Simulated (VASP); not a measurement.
Data:

```yaml
crystal:
  lattice:
    - [-1.49397, 1.51638, 1.51638]
    - [1.49397, -1.47156, 1.47156]
    - [1.49397, 1.47156, -1.47156]
  atoms:
    - { symbol: V, position: [0.00000, 0.00000, 0.00000] }
```

Level of theory: PBE GGA, VASP's PBE PAW potentials (set 64) (plane waves; VASP). Run with 480 eV cut-off, 16×16×16 Γ-centred mesh, first-order Methfessel-Paxton smearing of 0.10 eV, potentials V_sv.

Question: What does the run give for the energy per atom (σ→0), pressure, band gap (on the k-mesh) with the smallest direct gap where there is one?

Answer: 
The band gap (on the k-mesh) comes out as none (metal, semimetal or under 0.01 eV). The energy per atom (σ→0) is -8987 meV/atom and the pressure comes out as 16.6 kbar.

Total energies compare only between runs with the same potentials, cut-off and functional.

The compound is V in the bcc structure. This cell was strained or had an atom moved on purpose. The run is not spin-polarised, so no magnetic state was tried.
